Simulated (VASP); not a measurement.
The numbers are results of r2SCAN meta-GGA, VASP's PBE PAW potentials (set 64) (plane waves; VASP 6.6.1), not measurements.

VASP ran on this input.

File POSCAR:
```
Cu atom
1
   12.0000000000     0.0000000000     0.0000000000
    0.0000000000    12.5000000000     0.0000000000
    0.0000000000     0.0000000000    13.0000000000
Cu
1
Direct
  0.0000000000   0.0000000000   0.0000000000
```

### INCAR
```
! general
SYSTEM  = Cu atom
PREC    = Normal
ENCUT   = 520
LREAL   = .FALSE.   ! projection in real space or not
LASPH   = .TRUE.   ! aspherical one-centre terms
ISYM    = 0

! electronic loop
EDIFF   = 1E-6   ! SCF stop (eV)
NELM    = 200
ALGO    = All
LMAXMIX = 4   ! l cut-off of mixed one-centre charges
LMIXTAU = .TRUE.

! smearing
ISMEAR  = 0   ! Gaussian
SIGMA   = 0.01   ! width (eV)

! functional
METAGGA = R2SCAN

! spin
ISPIN   = 2   ! spin-polarised
MAGMOM  = 1
NUPDOWN = 1

! output
LWAVE   = .FALSE.
LCHARG  = .FALSE.
LORBIT  = 10
```

**KPOINTS**
```
Automatic
0
gamma
 1 1 1
```

POTCAR, in this order: Cu (PBE.64 set). Program: vasp_gam. Read from the step before: WAVECAR.

What VASP printed:

### OSZICAR
```
       N       E                     dE             d eps       ncg     rms           ort
SDA:   1    -0.694253553617E+01   -0.69425E+01    0.00000E+00    10   0.297E+00   0.000E+00
CGA:   2    -0.695827633169E+01   -0.15741E-01   -0.15762E-01    10   0.211E-01   0.579E-02
CGA:   3    -0.696574947362E+01   -0.74731E-02   -0.71561E-02    10   0.528E-02   0.218E-02
CGA:   4    -0.696634446431E+01   -0.59499E-03   -0.55733E-03    10   0.261E-02  -0.347E-03
CGA:   5    -0.696700435891E+01   -0.65989E-03   -0.70712E-03    10   0.406E-03  -0.401E-03
SDA:   6    -0.696705194302E+01   -0.47584E-04   -0.53863E-04    10   0.201E-03   0.143E-03
SDA:   7    -0.696706024494E+01   -0.83019E-05   -0.18493E-04    10   0.101E-03   0.985E-04
SDA:   8    -0.696707469827E+01   -0.14453E-04   -0.15934E-04    10   0.589E-04   0.523E-04
SDA:   9    -0.696707659311E+01   -0.18948E-05   -0.52149E-05    10   0.345E-04   0.345E-04
SDA:  10    -0.696708507441E+01   -0.84813E-05   -0.75125E-05    10   0.207E-04   0.204E-04
SDA:  11    -0.696708538095E+01   -0.30653E-06   -0.16163E-05    10   0.134E-04   0.142E-04
SDA:  12    -0.696708803617E+01   -0.26552E-05   -0.24357E-05    10   0.829E-05   0.103E-04
SDA:  13    -0.696708874406E+01   -0.70789E-06   -0.10536E-05    10   0.611E-05   0.695E-05
SDA:  14    -0.696709115625E+01   -0.24122E-05   -0.20894E-05    10   0.284E-05   0.352E-05
 trl  15    -0.696709115611E+01    0.14620E-09   -0.85575E-06    10   0.284E-05   0.284E-05
SDA:  16    -0.696709115605E+01    0.19827E-09   -0.85575E-06    10   0.282E-05   0.284E-05
   1 F= -.69670912E+01 E0= -.69670912E+01  d E =-.878899E-15  mag=     1.0000
```

OUTCAR:
```
------------------------ aborting loop because EDIFF is reached ----------------------------------------
  FORCE on cell =-STRESS in cart. coord.  units (eV):
  Direction    XX          YY          ZZ          XY          YZ          ZX
  --------------------------------------------------------------------------------------
  Total       -0.0090969     -0.0073460     -0.0442113      0.0000006     -0.0002031      0.0000129
  in kB       -0.0074743     -0.0060357     -0.0363253      0.0000005     -0.0001669      0.0000106
  external PRESSURE =      -0.0166118 kB  Pullay stress =       0.0000000 kB
  volume of cell :     1950.00
      direct lattice vectors                 reciprocal lattice vectors
    12.000000000  0.000000000  0.000000000     0.083333333  0.000000000  0.000000000
     0.000000000 12.500000000  0.000000000     0.000000000  0.080000000  0.000000000
     0.000000000  0.000000000 13.000000000     0.000000000  0.000000000  0.076923077
 POSITION                                       TOTAL-FORCE (eV/Angst)
 -----------------------------------------------------------------------------------
      0.00000      0.00000      0.00000        -0.000000      0.000000      0.000000
 -----------------------------------------------------------------------------------
    total drift:                               -0.000000      0.000000      0.000000
  FREE ENERGIE OF THE ION-ELECTRON SYSTEM (eV)
  ---------------------------------------------------
  free  energy   TOTEN  =        -6.9670911561 eV

  energy  without entropy=       -6.9670911561  energy(sigma->0) =       -6.96709116

 total charge

# of ion       s       p       d       tot
------------------------------------------
    1        0.354   0.000   9.455   9.809

 magnetization (x)

# of ion       s       p       d       tot
------------------------------------------
    1        0.354   0.000  -0.051   0.303
```
(Selected blocks of OUTCAR.)

The atom is in its 3d10 4s1 ground configuration, with a filled d shell and one unpaired s electron.

The cell is a free atom in a box.
